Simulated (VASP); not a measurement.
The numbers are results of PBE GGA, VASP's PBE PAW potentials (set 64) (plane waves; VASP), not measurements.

VASP ran on this input.

### POSCAR
```
MgSe
1
    0.0000000000     2.9958181005     2.9958181005
    2.9958181005     0.0000000000     2.9958181005
    2.9958181005     2.9958181005     0.0000000000
Mg Se
1 1
Direct
  0.0000000000   0.0000000000   0.0000000000
  0.2500000000   0.2500000000   0.2500000000
```

File KPOINTS:
```
k-points along high-symmetry lines
15
Line-mode
Reciprocal
  0.000000   0.000000   0.000000 ! GAMMA
 -0.500000  -0.500000   0.000000 ! X

 -0.500000  -0.500000   0.000000 ! X
 -0.375000  -0.375000   0.250000 ! U

 -0.375000   0.000000   0.375000 ! K
  0.000000   0.000000   0.000000 ! GAMMA

  0.000000   0.000000   0.000000 ! GAMMA
  0.000000   0.000000   0.500000 ! L

  0.000000   0.000000   0.500000 ! L
 -0.500000  -0.250000   0.250000 ! W

 -0.500000  -0.250000   0.250000 ! W
 -0.500000  -0.500000   0.000000 ! X
```

### INCAR
```
# general
SYSTEM  = MgSe
PREC    = Accurate
ENCUT   = 400
LREAL   = F
LASPH   = T
ICHARG  = 11

# electronic loop
EDIFF   = 1E-6
NELM    = 100
ALGO    = Normal
LMAXMIX = 4

# smearing
ISMEAR  = 0
SIGMA   = 0.05

# functional
GGA     = PE

# output
LWAVE   = F
LCHARG  = F
```

POTCAR, in this order: Mg Se (PBE.64 set). Program: vasp_std. Read from the step before: CHGCAR.

What VASP printed:

File OUTCAR:
```
 ion  position               nearest neighbor table
   1  0.000  0.000  0.000-   2 2.59   2 2.59   2 2.59   2 2.59
   2  0.250  0.250  0.250-   1 2.59   1 2.59   1 2.59   1 2.59
  LATTYP: Found a face centered cubic cell.
 ALAT       =     5.9916362010
 Subroutine PRICEL returns:
 Original cell was already a primitive cell.
 Subroutine GETGRP returns: Found 24 space group operations
The static configuration has the point symmetry T_d .
The dynamic configuration has the point symmetry T_d .
 Subroutine INISYM returns: Found 24 space group operations
   k-points           NKPTS =     90   k-points in BZ     NKDIM =     90   number of bands    NBANDS=      8
   number of dos      NEDOS =    301   number of ions     NIONS =      2
   total plane-waves  NPLWV =  21952
   dimension x,y,z NGX =    28 NGY =   28 NGZ =   28
   dimension x,y,z NGXF=    56 NGYF=   56 NGZF=   56
   ions per type =               1   1
   PREC   = accura    normal or accurate (medium, high low for compatibility)
   ISTART =      0    job   : 0-new  1-cont  2-samecut
   ICHARG =     11    charge: 1-file 2-atom 10-const
   ISPIN  =      1    spin polarized calculation?
   LNONCOLLINEAR =      F non collinear calculations
   LSORBIT =      F    spin-orbit coupling
   INIWAV =      1    electr: 0-lowe 1-rand  2-diag
   ENCUT  =  400.0 eV  29.40 Ry    5.42 a.u.   6.91  6.91  6.91*2*pi/ulx,y,z
...
```

File OSZICAR:
```
       N       E                     dE             d eps       ncg     rms          rms(c)
DAV:   1     0.209668826292E+02    0.20967E+02   -0.28780E+03  1448   0.610E+02
DAV:   2    -0.581157091906E+01   -0.26778E+02   -0.25162E+02  1816   0.870E+01
DAV:   3    -0.687664645371E+01   -0.10651E+01   -0.10651E+01  1728   0.242E+01
DAV:   4    -0.688155015129E+01   -0.49037E-02   -0.49037E-02  2216   0.188E+00
DAV:   5    -0.688155617351E+01   -0.60222E-05   -0.60222E-05  1856   0.532E-02
DAV:   6    -0.688155624836E+01   -0.74843E-07   -0.74843E-07  2216   0.439E-03
   1 F= -.68815562E+01 E0= -.68815562E+01  d E =-.742527E-17
```

**OUTCAR**
```
 val. band max:        0.5397165798   @ k =   0.0000   0.0000   0.0000

 cond. band min:       3.0825939757   @ k =   0.0000   0.0000   0.0000



 k-point     1 :       0.0000    0.0000    0.0000
  band No.  band energies     occupation
      1     -10.9919      2.00000
      2       0.5397      2.00000
      3       0.5397      2.00000
      4       0.5397      2.00000
      5       3.0826      0.00000
      6       7.5959      0.00000
      7       7.5959      0.00000
      8       7.5959      0.00000

 k-point     2 :      -0.0357   -0.0357    0.0000
  band No.  band energies     occupation
      1     -10.9841      2.00000
      2       0.4519      2.00000
      3       0.5225      2.00000
      4       0.5225      2.00000
      5       3.1911      0.00000
      6       7.5383      0.00000
      7       7.6330      0.00000
      8       7.6330      0.00000

 k-point     3 :      -0.0714   -0.0714    0.0000
  band No.  band energies     occupation
      1     -10.9610      2.00000
      2       0.2259      2.00000
      3       0.4725      2.00000
      4       0.4725      2.00000
      5       3.4767      0.00000
      6       7.3787      0.00000
      7       7.7423      0.00000
      8       7.7423      0.00000

 k-point     4 :      -0.1071   -0.1071    0.0000
  band No.  band energies     occupation
      1     -10.9234      2.00000
      2      -0.0722      2.00000
      3       0.3943      2.00000
      4       0.3943      2.00000
      5       3.8651      0.00000
      6       7.1475      0.00000
      7       7.9187      0.00000
      8       7.9187      0.00000

 k-point     5 :      -0.1429   -0.1429    0.0000
  band No.  band energies     occupation
      1     -10.8727      2.00000
      2      -0.3954      2.00000
      3       0.2947      2.00000
      4       0.2947      2.00000
      5       4.2915      0.00000
      6       6.8769      0.00000
      7       8.1547      0.00000
      8       8.1548      0.00000
...
```

The density is held fixed in this step, so its total energy and stress have no physical meaning.

The structure comes from a computed database's MgSe entry (F-43m); how it stands against other phases isn't given here. It was relaxed first.
